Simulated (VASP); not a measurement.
Calculation: optB88-vdW, VASP's PBE PAW potentials (set 64) (plane waves; VASP 6.6.1).

VASP input:

### POSCAR
```
Na
1.0
 -2.0761652194   2.0761652194   2.0761652194
  2.0761652194  -2.0761652194   2.0761652194
  2.0761652194   2.0761652194  -2.0761652194
Na
1
Direct
  0.0000000000   0.0000000000   0.0000000000
```

File KPOINTS:
```
k-points along high-symmetry lines
15
Line-mode
Reciprocal
  0.000000   0.000000   0.000000 ! GAMMA
  0.500000  -0.500000   0.500000 ! H

  0.500000  -0.500000   0.500000 ! H
  0.000000  -0.000000   0.500000 ! N

  0.000000  -0.000000   0.500000 ! N
  0.000000   0.000000   0.000000 ! GAMMA

  0.000000   0.000000   0.000000 ! GAMMA
  0.250000   0.250000   0.250000 ! P

  0.250000   0.250000   0.250000 ! P
  0.500000  -0.500000   0.500000 ! H

  0.250000   0.250000   0.250000 ! P
  0.000000  -0.000000   0.500000 ! N
```

INCAR:
```
SYSTEM  =  Na
PREC  =  Accurate; ENCUT  =  520; LREAL  =  .False.
LASPH  =  .True.; ICHARG  =  11
EDIFF  =  1E-7; NELM  =  100; ALGO  =  Normal
ISMEAR  =  0; SIGMA  =  0.05
GGA  =  BO; LUSE_VDW  =  .True.; AGGAC  =  0.0
PARAM1  =  0.1833333333; PARAM2  =  0.22
LWAVE  =  .False.; LCHARG  =  .False.; LORBIT  =  11
```

POTCAR, in this order: Na_pv (PBE.64 set). Program: vasp_std. Read from the step before: CHGCAR.

Output

### OUTCAR
```
 ion  position               nearest neighbor table
   1  0.000  0.000  0.000-
  LATTYP: Found a body centered cubic cell.
 ALAT       =     4.1523304388
 Subroutine PRICEL returns:
 Original cell was already a primitive cell.
 Subroutine GETGRP returns: Found 48 space group operations
The static configuration has the point symmetry O_h .
The dynamic configuration has the point symmetry O_h .
 Subroutine INISYM returns: Found 48 space group operations
   k-points           NKPTS =     90   k-points in BZ     NKDIM =     90   number of bands    NBANDS=      7
   number of dos      NEDOS =    301   number of ions     NIONS =      1
   total plane-waves  NPLWV =  21952
   dimension x,y,z NGX =    28 NGY =   28 NGZ =   28
   dimension x,y,z NGXF=    56 NGYF=   56 NGZF=   56
   ions per type =               1
   PREC   = accura    normal or accurate (medium, high low for compatibility)
   ISTART =      0    job   : 0-new  1-cont  2-samecut
   ICHARG =     11    charge: 1-file 2-atom 10-const
   ISPIN  =      1    spin polarized calculation?
   LNONCOLLINEAR =      F non collinear calculations
   LSORBIT =      F    spin-orbit coupling
   INIWAV =      1    electr: 0-lowe 1-rand  2-diag
   ENCUT  =  520.0 eV  38.22 Ry    6.18 a.u.   6.69  6.69  6.69*2*pi/ulx,y,z
   NELM   =    100;   NELMIN=  2; NELMDL= -5     # of ELM steps
   EDIFF  = 0.1E-06   stopping-criterion for ELM
   LREAL  =      F    real-space projection
   NLSPLINE    = F    spline interpolate recip. space projectors
   LMAXMIX     =    2 max onsite mixed and CHGCAR
   VOSKOWN=      0    Vosko Wilk Nusair interpolation
   EDIFFG = 0.1E-05   stopping-criterion for IOM
   NSW    =      0    number of steps for IOM
   NBLOCK =      1;   KBLOCK =      1    inner block; outer block
   IBRION =     -1    ionic relax: 0-MD 1-quasi-New 2-CG
   NFREE  =      0    steps in history (QN), initial steepest desc. (CG)
   ISIF   =      2    stress and relaxation
   ISYM   =      2    0-nonsym 1-usesym 2-fastsym
   TEIN   =    0.0    initial temperature
   TEBEG  =    0.0;   TEEND  =   0.0 temperature during run
   SMASS  =  -3.00    Nose mass-parameter (am)
   PSTRESS=    0.0 pullay stress
   NELECT =       7.0000    total number of electrons
   EFERMI =   0.00;   METHOD = LEGACY
   ISMEAR =     0;   SIGMA  =   0.05  broadening in eV -4-tet -1-fermi 0-gaus
   IALGO  =     38    algorithm
   LDIAG  =      T    sub-space diagonalisation (order eigenvalues)
   IMIX   =      4    mixing-type and parameters
     AMIX     =   0.40;   BMIX     =  1.00
     AMIX_MAG =   1.60;   BMIX_MAG =  1.00
     AMIN     =   0.10
   GGA     = BO    functional components
   VOSKOWN =     0    Vosko Wilk Nusair interpolation
   LHFCALC =     F    Hartree Fock is set to
   LHFONE  =     F    Hartree Fock one center treatment
   AEXX    =    0.0000 exact exchange contribution
   LUSE_VDW   =     T    switch on vdW DFT
   IVDW    =     0    specifies the selected vdW correction
   LEPSILON=     F    determine dielectric tensor
   LRPA    =     F    only Hartree local field effects (RPA)
  energy-cutoff  :      520.00
  volume of cell :       35.80
      direct lattice vectors                 reciprocal lattice vectors
    -2.076165219  2.076165219  2.076165219     0.000000000  0.240828618  0.240828618
     2.076165219 -2.076165219  2.076165219     0.240828618  0.000000000  0.240828618
     2.076165219  2.076165219 -2.076165219     0.240828618  0.240828618  0.000000000
 k-point     1 :   0.0000 0.0000 0.0000  plane waves:     959
 k-point     2 :   0.0357-0.0357 0.0357  plane waves:     959
 k-point     3 :   0.0714-0.0714 0.0714  plane waves:     955
 k-point     4 :   0.1071-0.1071 0.1071  plane waves:     971
 k-point     5 :   0.1429-0.1429 0.1429  plane waves:     976
 k-point     6 :   0.1786-0.1786 0.1786  plane waves:     968
 k-point     7 :   0.2143-0.2143 0.2143  plane waves:     956
 k-point     8 :   0.2500-0.2500 0.2500  plane waves:     968
 k-point     9 :   0.2857-0.2857 0.2857  plane waves:     964
 k-point    10 :   0.3214-0.3214 0.3214  plane waves:     960
...
```

File OSZICAR:
```
       N       E                     dE             d eps       ncg     rms          rms(c)
DAV:   1     0.226409029038E+02    0.22641E+02   -0.40702E+03  1274   0.851E+02
DAV:   2     0.120124643639E+01   -0.21440E+02   -0.21419E+02  1309   0.140E+02
DAV:   3     0.795762304989E+00   -0.40548E+00   -0.40548E+00  1687   0.273E+01
DAV:   4     0.792967032912E+00   -0.27953E-02   -0.27953E-02  1575   0.197E+00
DAV:   5     0.792926982819E+00   -0.40050E-04   -0.40050E-04  1596   0.203E-01
DAV:   6     0.792925885157E+00   -0.10977E-05   -0.10976E-05  1624   0.292E-02
DAV:   7     0.792925855227E+00   -0.29929E-07   -0.29877E-07  1442   0.432E-03
   1 F= 0.79292586E+00 E0= 0.79325686E+00  d E =-.662008E-03
```

**OUTCAR**
```
 val. band max:        1.3296776731   @ k =   0.0714   0.0714   0.4286

 cond. band min:       1.3502686439   @ k =   0.1071  -0.1071   0.5000



 k-point     1 :       0.0000    0.0000    0.0000
  band No.  band energies     occupation
      1     -24.8055      2.00000
      2     -24.8055      2.00000
      3     -24.8055      2.00000
      4      -2.9726      2.00000
      5      12.3472      0.00000
      6      12.3473      0.00000
      7      12.3473      0.00000

 k-point     2 :       0.0357   -0.0357    0.0357
  band No.  band energies     occupation
      1     -24.8062      2.00000
      2     -24.8058      2.00000
      3     -24.8058      2.00000
      4      -2.9265      2.00000
      5      11.8268      0.00000
      6      11.8269      0.00000
      7      12.3915      0.00000

 k-point     3 :       0.0714   -0.0714    0.0714
  band No.  band energies     occupation
      1     -24.8080      2.00000
      2     -24.8068      2.00000
      3     -24.8068      2.00000
      4      -2.7884      2.00000
      5      10.9494      0.00000
      6      10.9494      0.00000
      7      11.3774      0.00000

 k-point     4 :       0.1071   -0.1071    0.1071
  band No.  band energies     occupation
      1     -24.8109      2.00000
      2     -24.8084      2.00000
      3     -24.8084      2.00000
      4      -2.5592      2.00000
      5      10.0746      0.00000
      6      10.0747      0.00000
      7      10.3648      0.00000

 k-point     5 :       0.1429   -0.1429    0.1429
  band No.  band energies     occupation
      1     -24.8145      2.00000
      2     -24.8106      2.00000
      3     -24.8106      2.00000
      4      -2.2400      2.00000
      5       9.2600      0.00000
      6       9.2601      0.00000
      7       9.4373      0.00000

 k-point     6 :       0.1786   -0.1786    0.1786
  band No.  band energies     occupation
      1     -24.8184      2.00000
      2     -24.8132      2.00000
...
```

The density is held fixed in this step, so its total energy and stress have no physical meaning. The occupations and band edges come from filling the levels at the path's k-points alone, not on a full mesh, so they don't give the true Fermi level. The small gap between the printed edges isn't real: Na is a metal.

The compound is Na in the bcc structure. It was relaxed first, which changed the volume by -7 %.
